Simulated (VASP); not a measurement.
Level of theory: MS2 meta-GGA, VASP's PBE PAW potentials (set 64) (plane waves; VASP).

The input files of a VASP run:

File KPOINTS:
```
Automatic mesh
0
Gamma
5 5 7
0 0 0
```

### INCAR
```
METAGGA=MS2
LMIXTAU=.True.
NEDOS=601   # DOS grid
PREC=Accurate
LWAVE=.False.
LASPH=.True.   # aspherical one-centre terms
SYSTEM=PbO2
NELM=100   # most electronic steps
LEFG=.True.
ENCUT=520
ALGO=Normal   # blocked Davidson
ISMEAR=-5   # tetrahedra, Bloechl
ISIF=2
LREAL=.False.   # projection in real space or not
LORBIT=11   # lm-projected
LMAXMIX=4   # l cut-off of mixed one-centre charges
LCHARG=.False.
EDIFF=1E-7
```

POSCAR:
```
PbO2
1.0
  5.0035648526   0.0000000000   0.0000000000
  0.0000000000   5.0035648526   0.0000000000
  0.0000000000   0.0000000000   3.4253972054
Pb O
2 4
Cartesian
  0.0000000000   0.0000000000   0.0000000000
  2.5017824263   2.5017824263   1.7126986027
  1.5379313595   1.5379313595   0.0000000000
  4.0397137858   0.9638510668   1.7126986027
  0.9638510668   4.0397137858   1.7126986027
  3.4656334931   3.4656334931   0.0000000000
```

File KPOINTS_OPT:
```
k-points along high-symmetry lines
6
Line-mode
Reciprocal
  0.000000   0.000000   0.000000 ! GAMMA
  0.000000   0.500000   0.000000 ! X

  0.000000   0.500000   0.000000 ! X
  0.500000   0.500000   0.000000 ! M

  0.500000   0.500000   0.000000 ! M
  0.000000   0.000000   0.000000 ! GAMMA

  0.000000   0.000000   0.000000 ! GAMMA
  0.000000   0.000000   0.500000 ! Z

  0.000000   0.000000   0.500000 ! Z
  0.000000   0.500000   0.500000 ! R

  0.000000   0.500000   0.500000 ! R
  0.500000   0.500000   0.500000 ! A

  0.500000   0.500000   0.500000 ! A
  0.000000   0.000000   0.500000 ! Z

  0.000000   0.500000   0.000000 ! X
  0.000000   0.500000   0.500000 ! R

  0.500000   0.500000   0.000000 ! M
  0.500000   0.500000   0.500000 ! A
```

POTCAR, in this order: Pb_d O (PBE.64 set). Program: vasp_std.

The path is coarsely sampled, so an indirect gap can come out somewhat too large. Unless said otherwise, spin-orbit coupling is left out, though it shifts the bands of the heavy elements here.

Problem. What does the run give for the energy per atom (σ→0), band gap (over mesh and band path)?

Solution. 
The energy per atom (σ→0) is -0.225 eV/atom and the band gap (over mesh and band path) is 0.03 eV. So small a gap is within the error of the coarse k-point sampling: the bands may touch or overlap between the sampled points, so the run doesn't show that PbO2 has a gap at this level.

OSZICAR:
```
...
DAV:  17    -0.134840040353E+01   -0.36848E-05   -0.20192E-05  1698   0.442E-02    0.458E-03
DAV:  18    -0.134840696482E+01   -0.65613E-05   -0.43643E-06  2019   0.253E-02    0.154E-03
DAV:  19    -0.134840643773E+01    0.52709E-06   -0.44699E-07  1739   0.629E-03    0.362E-04
DAV:  20    -0.134840639118E+01    0.46553E-07   -0.17876E-07  1195   0.483E-03
   1 F= -.13484064E+01 E0= -.13484064E+01  d E =0.000000E+00
       N       E                     dE             ncg
       N       E                     dE             ncg
       N       E                     dE             ncg
```

The compound is PbO2 in the rutile structure. It was relaxed first.
